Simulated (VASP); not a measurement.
A run of VASP 6.6.1 is set up as follows.

The input INCAR:

```
SYSTEM = BiTeI
PREC = Accurate
ENCUT = 520
EDIFF = 1E-6
ISMEAR = 0
SIGMA = 0.01
LREAL = .False.
LASPH = .True.
NELM = 100
ALGO = Normal
ISIF = 2
LWAVE = .False.
LCHARG = .False.
LDIPOL = .True.
IDIPOL = 3
DIPOL = 0.5 0.5 0.287
GGA = PE
NBANDS = 21
```

File KPOINTS:

```
Automatic mesh
0
Gamma
  6 6 1
  0 0 0
```

The input POSCAR:

```
BiTeI
1.0
    4.2767047975      0.0000000000      0.0000000000
   -2.1383523988      3.7037349991      0.0000000000
    0.0000000000      0.0000000000     31.3165873624
Bi Te I
1 1 1
Direct
    0.3333333333      0.6666666667      0.2918910629
    0.6666666667      0.3333333333      0.3497120808
    0.6666666667      0.3333333333      0.2205597633
```

Potentials or basis: VASP PAW PBE potentials, release 64 (Bi_d, Te, I).

Command:

```sh
$ cat potpaw_PBE.64/Bi_d/POTCAR potpaw_PBE.64/Te/POTCAR potpaw_PBE.64/I/POTCAR > POTCAR
$ mpirun -np 1 vasp_std > vasp.out
```

Question: Predict the band gap on the k mesh.

Answer: 1.65 eV, indirect (least direct gap 2.08 eV).

Question: What does it give for the largest force?

Answer: 0.155 eV/Å.

Forces in eV/Å, atoms in the order of the input:
```
Bi   0.000  0.000 -0.106
Te   0.000  0.000  0.155
I    0.000  0.000 -0.050
```

Caveat: spin-orbit coupling is left out, which as a rule narrows the gap of such compounds by several tenths of an eV.

Run time: the PBE single point behind this (3 atoms in its input) needed 86 s of wall time on one MPI rank of AMD EPYC 9R45 (Zen 5). The host was shared, so the time is rough.
